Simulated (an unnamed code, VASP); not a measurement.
# One calculation of CuF, two programs

File POSCAR:

```
CuF
1.0
    3.6086538685      0.0000000000      0.0000000000
   -1.8043269342      3.1251859236      0.0000000000
    0.0000000000      0.0000000000      5.0825198265
Cu F
2 2
Direct
    0.3333333333      0.6666666667      0.2500000000
    0.6666666667      0.3333333333      0.7500000000
    0.6666666667      0.3333333333      0.2500000000
    0.3333333333      0.6666666667      0.7500000000
```

INCAR.step1

```
SYSTEM = CuF
ALGO = Normal
EDIFF = 1E-4
ENCUT = 520
GGA = PE
ISMEAR = -1
LASPH = .True.
LCHARG = .False.
LREAL = .False.
LWAVE = .True.
NBANDS = 26
NELM = 60
PREC = Accurate
SIGMA = 0.02
```

The input INCAR.step2:

```
SYSTEM = CuF
ALGO = Normal
EDIFF = 1E-7
ENCUT = 520
ISIF = 2
ISMEAR = -1
ISTART = 1
LASPH = .True.
LCHARG = .False.
LMIXTAU = .True.
LREAL = .False.
LWAVE = .False.
METAGGA = R2SCAN
NBANDS = 26
NELM = 60
PREC = Accurate
SIGMA = 0.02
```

The input KPOINTS:

```
k-points
0
Gamma
  12 12 6
  0 0 0
```

Input for the unnamed code:

```yaml
crystal:
  lattice:
    - [3.6086538685, 0.0, 0.0]
    - [-1.8043269342, 3.1251859236, 0.0]
    - [0.0, 0.0, 5.0825198265]
  atoms:
    - { symbol: Cu, position: [0.3333333333, 0.6666666667, 0.25] }
    - { symbol: Cu, position: [0.6666666667, 0.3333333333, 0.75] }
    - { symbol: F, position: [0.6666666667, 0.3333333333, 0.25] }
    - { symbol: F, position: [0.3333333333, 0.6666666667, 0.75] }
kpoints:
  mp_grid: { grid: [12, 12, 6] }
  band_path:
    path:
      - [0.0, 0.0, 0.0]
      - [0.5, 0.0, 0.0]
      - [0.3333333333, 0.3333333333, 0.0]
      - [0.0, 0.0, 0.5]
      - [0.5, 0.0, 0.5]
      - [0.3333333333, 0.3333333333, 0.5]
      - [-0.130208, 0.130208, 0.0]
    npoints: 1
hamiltonian:
  xc: r2scan
scf:
  occupations: { method: fermi_dirac, width: 0.02 }
  n_extra_bands: 5
output:
  forces: true
  stress: true
  eigenvalues: true
```

Change from the starting cell: biaxial_xy strain +2.9%.

Alike in both runs: task single point; functional r2SCAN; k mesh 12 × 12 × 6; occupations fermi-dirac, width 0.02 eV; no spin polarisation.

|  | VASP | unnamed code |
| --- | --- | --- |
| version | VASP 6.6.1 | unnamed code |
| potentials or method | VASP PAW PBE potentials, release 64 (Cu, F) | plane waves, PAW |
| plane-wave cutoff (eV) | 520 | 500 |
| valence electrons in the cell | 36 | 52 |

```csv
,VASP,unnamed code,unnamed code less VASP
pressure (GPa),-4.3,-4.5,-0.12
largest component of the traceless stress (GPa),1.75,2.10,+0.355
```

The two sets of potentials don't hold the same shells in valence.

Caveats: the PAW data sets were made with another functional, which shifts forces and pressure a little (VASP); the run has no spin polarisation; semilocal functionals often make such compounds metallic where correlation or magnetic order opens a gap, which also shifts bond lengths.

Time and hardware:

|  | unnamed code | VASP |
| --- | --- | --- |
| wall time | 9.6 s | not given |
| run on | 4 threads | 1 core |
| processor | not recorded | Intel Xeon 6975P-C (Granite Rapids) |
| launch command | `dft run input.yaml --threads 4 --pin off --max-ram 3686MiB --backend cpu --events-out ev --progress --plain --runs-dir out` | `mpirun -np 1 vasp_std > vasp.out` |

Each time is that of a single run on a shared host, so it is rough. A run may also have computed things that aren't shown. The unnamed code was a development build.
